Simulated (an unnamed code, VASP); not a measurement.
# Ni8O (O/Ni(111)) in two plane-wave programs, part 3 of 3

Aim: how closely do two programs agree when they are given the same cell, functional and k mesh? Of the first pair: The structure shown is the start of the unnamed-code relaxation below; VASP solves that cell, so the two are compared at the walk's first step.

VASP 6.6.1 and the unnamed code.

So far. Step 5 (unnamed code: relaxation, PBE): This is the run of step 2 again, met here at its other cell.

## 6. VASP: single point, PBE, relaxed atoms in a fixed cell, pair 2

Level of this step: PBE, spin-polarised from a ferromagnetic start; plane waves and PAW (Ni, O) (VASP).

The same cell, functional, mesh and smearing now go to VASP, with its own data sets.

Contents of INCAR:

```
SYSTEM = Ni8O
PREC = Accurate
ENCUT = 520
EDIFF = 1E-06
NELM = 200
ISMEAR = -1
SIGMA = 0.1
LREAL = .FALSE.
ALGO = Normal
GGA = PE
NBANDS = 121
ISPIN = 2
MAGMOM = 0.71 0.72 0.71 0.19 0.73 0.71 0.61 0.36 0.71 0.72 0.71 0.19 0.73 0.71 0.61 0.36 0.04 0.04
LASPH = .TRUE.
LMAXMIX = 4
LORBIT = 11
LWAVE = .FALSE.
LCHARG = .FALSE.
ISIF = 2
LDIPOL = .TRUE.
IDIPOL = 3
DIPOL = 0.5 0.5 0.493
LVHAR = .TRUE.
GGA_COMPAT = .FALSE.
NELMDL = -8
KPAR = 4
```

Contents of POSCAR:

```
Ni8O
1.0
    4.9780317395      0.0000000000      0.0000000000
    2.4890158698      4.3111019473      0.0000000000
    0.0000000000      0.0000000000     25.3914173362
Ni O
16 2
Direct
    0.0000000000      0.0000000000      0.3544504775
    0.1666666666      0.1666666667      0.4344882682
    0.3344478889      0.3311042222      0.5132951055
    0.0103966166      0.9792067668      0.5984973622
    0.0000000000      0.5000000000      0.3544504775
    0.1666666666      0.6666666667      0.4344882682
    0.3341805076      0.8316389849      0.5152202472
    0.0015240714      0.4969518572      0.5935797498
    0.5000000000      0.0000000000      0.3544504775
    0.6666666667      0.1666666667      0.4344882682
    0.8344478889      0.3311042222      0.5132951055
    0.5103966166      0.9792067668      0.5984973622
    0.5000000000      0.5000000000      0.3544504775
    0.6666666666      0.6666666667      0.4344882682
    0.8341805075      0.8316389849      0.5152202472
    0.5015240714      0.4969518572      0.5935797498
    0.1636898856      0.1726202288      0.6383301734
    0.6636898856      0.1726202288      0.6383301734
```

Contents of KPOINTS:

```
Automatic mesh
0
Gamma
6 6 1
0 0 0
```

The projector-augmented-wave data sets are Ni and O (PBE family, release 64).

On the command line:

```console
$ mpirun -np 4 vasp_std
```

The program printed:

```text
[banner, memory and clock lines left out]
running    4 mpi-ranks, on    1 nodes
[...]
[... a notice as in an earlier step ...]

 LDA part: xc-table for (Slater+PW92), standard interpolation
 POSCAR, INCAR and KPOINTS ok, starting setup
[...]
entering main loop
       N       E                     dE             d eps       ncg     rms          rms(c)
DAV:   1     0.143019436174E+04    0.14302E+04   -0.74586E+04  6292   0.151E+03
DAV:   2     0.920054932373E+02   -0.13382E+04   -0.12506E+04  6324   0.348E+02
DAV:   3    -0.993222607838E+02   -0.19133E+03   -0.17005E+03  7695   0.157E+02
DAV:   4    -0.116413815884E+03   -0.17092E+02   -0.16592E+02  6822   0.462E+01
[...]
DAV:  56    -0.964618628522E+02   -0.32025E-05   -0.17214E-08  4145   0.953E-04    0.530E-04
DAV:  57    -0.964618643304E+02   -0.14782E-05   -0.20225E-08  4095   0.668E-04    0.363E-04
DAV:  58    -0.964618645421E+02   -0.21168E-06   -0.41315E-09  4208   0.523E-04
   1 F= -.96461865E+02 E0= -.96006699E+02  d E =-.910330E+00  mag=     8.8018
```

Parts of OUTCAR (step 6):

```text
  Total        3.6976802      0.1158696     -1.0845213      0.0000000      0.0399906      0.0000000
  in kB       10.8719395      0.3406804     -3.1887154      0.0000000      0.1175805      0.0000000
  external PRESSURE =       2.6746348 kB  Pullay stress =       0.0000000 kB

 POSITION                                       TOTAL-FORCE (eV/Angst)
 -----------------------------------------------------------------------------------
      0.00000      0.00000      9.00000        -0.000000     -0.008145      0.168068
      1.24451      0.71852     11.03227        -0.000000     -0.043796     -0.187533
      2.48902      1.42742     13.03329         0.000000      0.000555      0.003470
      2.48902      4.22146     15.19670        -0.000000     -0.070452     -0.070966
      1.24451      2.15555      9.00000         0.000000      0.006895      0.129878
      2.48902      2.87407     11.03227         0.000000      0.045600     -0.105887
      3.73352      3.58528     13.08217        -0.000000     -0.005489     -0.000003
      1.24451      2.14241     15.07183         0.000000      0.057587     -0.045921
      2.48902      0.00000      9.00000        -0.000000     -0.008145      0.168068
      3.73352      0.71852     11.03227        -0.000000     -0.043796     -0.187533
      4.97803      1.42742     13.03329         0.000000      0.000555      0.003470
      4.97803      4.22146     15.19670        -0.000000     -0.070452     -0.070966
      3.73352      2.15555      9.00000         0.000000      0.006895      0.129878
      4.97803      2.87407     11.03227         0.000000      0.045600     -0.105887
[...]
-----------------------------------------------------------------------------------
    total drift:                               -0.000003     -0.001246     -0.004852

  FREE ENERGIE OF THE ION-ELECTRON SYSTEM (eV)
  ---------------------------------------------------
  free  energy   TOTEN  =       -96.4618645421 eV

  energy  without entropy=      -95.5515344306  energy(sigma->0) =      -96.00669949

 magnetization (x)
# of ion       s       p       d       tot
------------------------------------------
    1       -0.007  -0.023   0.694   0.664
    2       -0.006  -0.023   0.700   0.671
    3       -0.006  -0.020   0.686   0.660
    4       -0.002  -0.004   0.180   0.174
    5       -0.004  -0.023   0.717   0.689
    6       -0.006  -0.024   0.691   0.661
    7       -0.006  -0.019   0.588   0.564
    8       -0.000  -0.005   0.356   0.351
    9       -0.007  -0.023   0.694   0.664
   10       -0.006  -0.023   0.700   0.671
   11       -0.006  -0.020   0.686   0.660
   12       -0.002  -0.004   0.180   0.174
   13       -0.004  -0.023   0.717   0.689
[...]
--------------------------------------------------
tot         -0.071  -0.194   9.225   8.961

[... 2 parts as in an earlier step ...]

[... 1 further part left out ...]
[key lines of the parts left out:]
E-fermi :  -0.5674
```

## 7. Side by side

What differs besides the data sets and the points named for the pairs above, as far as they apply: the data sets hold 300 valence electrons in the unnamed code (on its default PAW (the set named soft_2) files) and 172 in VASP; site moments are counted in spheres of each program's own size. Total energies have different zeros and are not compared.

Both answers:

```
                                   quantity  unnamed  VASP  difference
                          total moment (μB)    9.08  8.80       +0.28
                         moment on Ni5 (μB)    0.73  0.69       +0.04
                        moment on Ni13 (μB)    0.73  0.69       +0.04
                        moment on Ni10 (μB)    0.72  0.67       +0.05
                         moment on Ni2 (μB)    0.72  0.67       +0.05
                         moment on Ni1 (μB)    0.71  0.66       +0.04
                         moment on Ni9 (μB)    0.71  0.66       +0.04
                        moment on Ni14 (μB)    0.71  0.66       +0.05
                         moment on Ni6 (μB)    0.71  0.66       +0.05
 work function, lower of the two faces (eV)    5.07  5.05       +0.02
work function, higher of the two faces (eV)    6.24  6.29       -0.05
```

Forces on 10 of the 18 atoms, those with the largest forces and the largest differences (eV/Å; atoms numbered as in POSCAR):

```
atom        unnamed x, y, z           VASP x, y, z
 Ni1   0.000, -0.009, 0.169   0.000, -0.008, 0.168
 Ni2  0.000, -0.044, -0.188  0.000, -0.044, -0.188
 Ni4    0.000, 0.007, 0.003  0.000, -0.070, -0.071
 Ni5    0.000, 0.007, 0.129    0.000, 0.007, 0.130
 Ni9   0.000, -0.009, 0.169   0.000, -0.008, 0.168
Ni10  0.000, -0.044, -0.188  0.000, -0.044, -0.188
Ni13    0.000, 0.007, 0.129    0.000, 0.007, 0.130
Ni14   0.000, 0.045, -0.105   0.000, 0.046, -0.106
 O17    0.000, 0.000, 0.000    0.000, 0.017, 0.109
 O18    0.000, 0.000, 0.000    0.000, 0.017, 0.109
```

The forces differ by 33 meV/Å r.m.s., which is 48.7 % of the r.m.s. force of 0.068 eV/Å (both taken over all components). Where the cell holds vacuum, a pressure given here is an average over it and none of the material.

## 8. Results

| Item | Value |
| --- | --- |
| r.m.s. force difference (single point, PBE, start cell, pair 1) | 2.7 % of the r.m.s. force |
| r.m.s. force difference (single point, PBE, relaxed atoms in a fixed cell, pair 2) | 33 meV/Å |

The r.m.s. force difference is 33 meV/Å (single point, PBE, relaxed atoms in a fixed cell, pair 2), beyond the 12 meV/Å picked in this series as the mark of a large difference. The data sets hold unlike numbers of valence electrons (300 in the unnamed code and 172 in VASP), so part of the differences may come from the potentials. What causes the difference of the single point, PBE, relaxed atoms in a fixed cell, pair 2 pair stays open here. How closely two codes agree says nothing of how well the functional describes the real material.

[Lines on the potential files, build, host, timing and source positions are cut from VASP's logs without a mark.]

[Logs are printed without paths, hosts, clocks, repeated set-up lines and the standing remarks that a program may print on its own settings, such as how far it seeks lower states.]

[Hosts, paths, dates, database ids (printed as entryN), source tags and the programs' standing remarks are cut or masked in the printed files.]

[VASP runs that did not converge can be left out without a line of their own.]
